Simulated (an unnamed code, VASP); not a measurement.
**P5S (phosphorene, 2 layers, S on P sites): VASP beside the unnamed code**

Aim: how closely do two programs agree when they are given the same cell, functional and k mesh? The cell is taken from a series of runs on this material, whose earlier steps may have relaxed, scaled, displaced or heated it; both programs get it as it stands.

Main program and level: unnamed code; plane waves, with VASP 6.6.1 beside it; revPBE with D4, LDA and PBE with D4.

## Step 1: The structure

The cell holds 24 atoms: 20 P and 4 S. Its edges and angles: a = 10.141 Å, b = 8.927 Å, c = 19.584 Å, α = 90.0°, β = 90.0°, γ = 90.0°. It derives from P (phosphorene). As first built, before any earlier steps moved the atoms or strained the cell (in the runner's words): 2 layers of phosphorene (a = 3.314 A), 3 x 2 cells, biaxial strain +2 %, every second layer slid by 0.500 of a1; facing atoms 3.32 A apart;; 7 of 48 P replaced by S at random; displaced by a Gaussian of 0.04 A. Vacuum lies along c.

## Step 2: unnamed code: single point, revPBE with D4

The unnamed code runs on its default PAW (the set named soft_2) files.

With cell and atoms fixed, the geometry can't cause a difference; cores, projectors, grids and the points listed under the comparison can.

input.yaml reads:

```yaml
crystal:
  lattice:
    - [10.1408, 0.0, 0.0]
    - [0.0, 8.927, 0.0]
    - [0.0, 0.0, 19.584]
  atoms:
    - { symbol: P, position: [0.99336, 0.02737, 0.42676] }
    - { symbol: P, position: [0.98831, 0.93775, 0.3211] }
    - { symbol: P, position: [0.14863, 0.20221, 0.41887] }
    - { symbol: S, position: [0.13464, 0.27629, 0.31477] }
    - { symbol: P, position: [0.01911, 0.54882, 0.42739] }
    - { symbol: P, position: [0.00152, 0.46331, 0.31793] }
    - { symbol: P, position: [0.15559, 0.7467, 0.43342] }
    - { symbol: P, position: [0.16632, 0.7857, 0.32117] }
    - { symbol: P, position: [0.31262, 0.03946, 0.41968] }
    - { symbol: P, position: [0.32046, 0.96696, 0.31213] }
    - { symbol: P, position: [0.48662, 0.18071, 0.43519] }
    - { symbol: P, position: [0.49464, 0.3201, 0.34117] }
    - { symbol: P, position: [0.34338, 0.65387, 0.47932] }
    - { symbol: S, position: [0.35765, 0.4749, 0.37856] }
    - { symbol: P, position: [0.51392, 0.76222, 0.42686] }
    - { symbol: P, position: [0.48286, 0.79146, 0.31783] }
    - { symbol: P, position: [0.6174, 0.9794, 0.44235] }
    - { symbol: P, position: [0.65748, 0.94895, 0.3305] }
    - { symbol: S, position: [0.83764, 0.18837, 0.41541] }
    - { symbol: P, position: [0.83881, 0.29473, 0.31648] }
    - { symbol: S, position: [0.7172, 0.50687, 0.44255] }
    - { symbol: P, position: [0.67499, 0.45719, 0.3392] }
    - { symbol: P, position: [0.84579, 0.69676, 0.43257] }
    - { symbol: P, position: [0.81968, 0.77589, 0.32482] }
kpoints:
  mp_grid: { grid: [1, 2, 1] }
hamiltonian:
  xc: revpbe
  dispersion: d4
scf:
  occupations: { method: gaussian, width: 0.05 }
output:
  forces: true
  eigenvalues: true
  write_density: true
  write_potential: true
  volumetric_format: npy
```

On the command line:

```bash
$ dft run input.yaml --threads 4 --pin off --max-ram 8192MiB --backend cpu --events-out ev --progress --plain --runs-dir out
```

Numbers of over 12 decimals in the logs are rounded to 6 here.

What it wrote:

```text
Engine: dft, aarch64-unknown-linux-gnu
Pseudopotentials: kind: paw
Pseudopotential: P, paw, valence charge 5, recommended cutoff 420 eV (normal), P.paw
Pseudopotential: S, paw, valence charge 6, recommended cutoff 420 eV (normal), S.paw
Functional definition: revPBE
  parameter kappa = 1.245
  parameter beta = 0.066725
  exchange = pbe_x(kappa = kappa, mu = beta*pi^2/3)
  correlation = pbe_c(beta = beta)
Crystal: 24 atoms, lattice volume = 1772.879 Å³
Basis set: ecut = 420 eV, 34597 PW (Γ), exchange–correlation on 144×120×270 points (8 copies of the dense FFT grid, shifted against one another)
Bands: 86, of which v1, the nominal top of the filled ones, is band 62 counted from 1 (61 counted from 0)
Symmetry: 1 space group operations
Space group: P1 (ITA 1), of the structure as read, at distance tolerance 1.2e-4 Å
k-points: 2
Non-local potential: P, projectors of the file, l = 0: 2, l = 1: 2, l = 2: 2
Non-local potential: S, projectors of the file, l = 0: 2, l = 1: 2, l = 2: 2
PAW form: soft (Blöchl's): semilocal exchange-correlation on the pseudo side does not see the compensation charge
PAW frozen core: P, regenerated for the run's functional, and the local potential with it (the file was generated under x = pbe(κ = 0.804, μ = 0.219515), c = pbe(β = 0.066725))
PAW frozen core: S, regenerated for the run's functional, and the local potential with it (the file was generated under x = pbe(κ = 0.804, μ = 0.219515), c = pbe(β = 0.066725))
PAW one-centre angular grid: P, 110 points (default); XC on 64 Gauss nodes
PAW one-centre angular grid: S, 110 points (default); XC on 64 Gauss nodes
Initial density: superposition of atomic densities (neutral atoms: chi_scale 0, normalization atom), corrected by the library's trained network
Initial wavefunctions: pseudopotential atomic-orbital guess
Functional: x = revpbe(κ = 1.245, μ = 0.219515), c = pbe(β = 0.066725)
SCF iter   1: F=—  HF=-18789.163683 eV  |F-HF|=—  |Δ(HF+E_count)|=         —  Δρ=2.69e-3  dr2=2.22e-1  ethr=1.77e-3  ⟨swp⟩=9.0  Hψ=1047  notcnv=0  defer=18
preconditioner: auto → Resta (q_TF=auto, 1.751 Å⁻¹)  ε∞=2.2  [insulator: Δε(μ)=1.011 eV  Ē_g=8.843 eV  σ=0.050 eV  W_gap=1.00  n_scr=162 (ndim 8)  ℏωp=9.8 eV  f_vac=0.670  D(μ)=0.00/eV (n_scr^D=0)  ε∞_Penn≈2.2  vacuum switching on, ρ_ref=5.7e-3 e/Å³]
SCF iter   2: F=—  HF=-18789.130711 eV  |F-HF|=—  |Δ(HF+E_count)|=   3.30e-2  Δρ=1.36e-3  dr2=6.93e-2  ethr=1.79e-4  ⟨swp⟩=3.5  Hψ=318  notcnv=0  defer=33
SCF iter   3: F=—  HF=-18789.124821 eV  |F-HF|=—  |Δ(HF+E_count)|=   5.89e-3  Δρ=7.45e-4  dr2=1.77e-2  ethr=5.59e-5  ⟨swp⟩=2.5  Hψ=224  notcnv=0  defer=33
SCF iter   4: F=—  HF=-18789.124694 eV  |F-HF|=—  |Δ(HF+E_count)|=   1.27e-4  Δρ=3.84e-4  dr2=4.08e-3  ethr=1.43e-5  ⟨swp⟩=2.0  Hψ=197  notcnv=0  defer=33
SCF iter   5: F=—  HF=-18789.124603 eV  |F-HF|=—  |Δ(HF+E_count)|=   9.11e-5  Δρ=1.27e-4  dr2=3.63e-4  ethr=3.29e-6  ⟨swp⟩=3.0  Hψ=267  notcnv=0  defer=33
SCF iter   6: F=—  HF=-18789.124729 eV  |F-HF|=—  |Δ(HF+E_count)|=   1.26e-4  Δρ=4.13e-5  dr2=6.08e-5  ethr=2.93e-7  ⟨swp⟩=2.5  Hψ=255  notcnv=0  defer=33
SCF iter   7: F=—  HF=-18789.124738 eV  |F-HF|=—  |Δ(HF+E_count)|=   9.34e-6  Δρ=1.76e-5  dr2=1.53e-5  ethr=4.91e-8  ⟨swp⟩=2.5  Hψ=286  notcnv=0  defer=33
SCF iter   8: F=—  HF=-18789.124740 eV  |F-HF|=—  |Δ(HF+E_count)|=   2.17e-6  Δρ=8.08e-6  dr2=3.55e-6  ethr=1.23e-8  ⟨swp⟩=2.0  Hψ=201  notcnv=0  defer=33
SCF iter   9: F=—  HF=-18789.124741 eV  |F-HF|=—  |Δ(HF+E_count)|=   5.45e-7  Δρ=3.50e-6  dr2=3.98e-7  ethr=2.86e-9  ⟨swp⟩=2.5  Hψ=263  notcnv=0  defer=33
SCF iter  10: F=-18789.124741 eV  HF=-18789.124741 eV  |F-HF|=5.59e-8  |Δ(HF+E_count)|=   1.97e-7  Δρ=1.65e-6  dr2=4.59e-8  ethr=8.06e-11  ⟨swp⟩=24.5  Hψ=1799  notcnv=0
SCF 1 converged in 10 iterations: F = -18789.124741 eV  dr2 = 4.59e-8
  greatest PAW one-centre occupation: 0.879 electrons in one spin orbital (limit 2), on the S atom at site 13 (counted from 0), in its partial waves of l = 0
WARN: The output density's exchange-correlation potential varies sharply where the density is thin. Do not read a vacuum level from v_tot or v_xc, or from such a field of the output density. On a cell that repeats whose density bears no net charge and no dipole along the vacuum's axis use v_es (v_loc + v_h of the components); under efield.dipole_correction with no amplitude use v_es + v_field, which holds any externa [...]
SCF converged after 10 iterations
Free energy (F): -18789.124741 eV
Harris-Foulkes:  -18789.124741 eV  (|F-HF|=5.59e-8)
Internal energy: -18789.124741 eV  (E = F + TS)
E sigma→0 (E₀):  -18789.124741 eV
Fermi energy:    -1.582503 eV
--- Per-component energies (eV) ---
  E_band       = -991.309351
  E_kinetic    = 1824.350430
  E_local      = -32863.271952  (includes V_loc(G=0)·N_el)
  E_nonlocal   = 782.132508
  E_hartree    = 15490.926901
  E_xc         = -1612.414928
  E_vxc        = -1553.116396  (∫ρ·V_xc dr)
  E_paw        = -13841.080868  (= ΣΔE_a)
  E_vpaw       = -163.256317  (= ΣTr[D̂ρ^β])
  E_aug_tail   = 0.000070  (compensation charges beyond the density's cutoff)
  E_ewald      = 11443.730421
  E_disp       = -12.918642  (pairwise vdW)
  E_core_change = -0.578682  (= ΣΔE_core)
  E_smearing   = -0.000000  (= −TS)
  E_closure    = 0.000000  (closes the sum)
  Σ components = -18789.124741   (vs F -18789.124741, Δ=0.00e0)
--- Forces (eV/Å), atoms counted from 1 ---
  atom   1  P     -0.03018260     0.13735607    -0.16091185
  atom   2  P      0.01311134     0.01670010     0.03277144
  atom   3  P     -0.07084718    -0.06761157    -0.07735067
  atom   4  S      0.19363965     0.07363852    -0.06361445
  atom   5  P     -0.00578400    -0.11210548     0.00655322
  atom   6  P      0.02015556     0.11196086     0.05098439
  atom   7  P      0.67954917    -0.38596751    -0.06811525
  atom   8  P     -0.08431081     0.09871586     0.14286257
  atom   9  P      0.07786674     0.11664761    -0.09530434
  atom  10  P      0.00837722     0.05453809     0.06061267
  atom  11  P     -0.21010266     0.07667284     0.51211430
  atom  12  P      0.26547867     0.00619531     0.19254204
  atom  13  P     -0.02836769    -0.24952869    -1.39296957
  atom  14  S     -0.43123037     0.53941008     0.38108385
  atom  15  P     -0.40888570    -0.01962152    -0.20337757
  atom  16  P     -0.04340797    -0.04252766    -0.08648300
  atom  17  P      0.43896383    -0.04745962     0.04354566
  atom  18  P     -0.10258998     0.01214931     0.37094382
  atom  19  S     -0.07707206    -0.00418957     0.03481278
  atom  20  P     -0.04732080    -0.08534596    -0.01289593
  atom  21  S     -0.21358294    -0.05932477     0.27255336
  atom  22  P      0.02429851     0.00340925     0.03574817
  atom  23  P     -0.02191683    -0.11404035    -0.04735135
  atom  24  P      0.05413504    -0.05966497     0.07123817
  max |Σ_I F_I| component: 2.59e-5 eV/Å
--- Band table (eV) ---
  k-point 0: bands = [... 58 lower, -2.8291, -2.4754, -2.1492, -2.0416, -1.1234, -0.7098, -0.2404, -0.1600, ... 20 higher]
  k-point 1: bands = [... 58 lower, -2.5753, -2.5312, -2.2025, -2.0785, -1.0185, -0.3582, -0.1851, -0.1156, ... 20 higher]
```

Wall time 9.7 s (4 threads of Arm Neoverse V1, shared host); peak memory 2.1 GiB.

The column dr2 measures how far the density is from self-consistency, as an energy; F and HF (Harris–Foulkes) agree once it is small.

(Continued in part 2 of 3.)

[Lines on the potential files, build, host, timing and source positions are cut from VASP's logs without a mark.]

[Logs are printed without paths, hosts, clocks, repeated set-up lines and the standing remarks that a program may print on its own settings, such as how far it seeks lower states.]

[Hosts, paths, dates, database ids (printed as entryN), source tags and the programs' standing remarks are cut or masked in the printed files.]

[VASP runs that did not converge can be left out without a line of their own.]
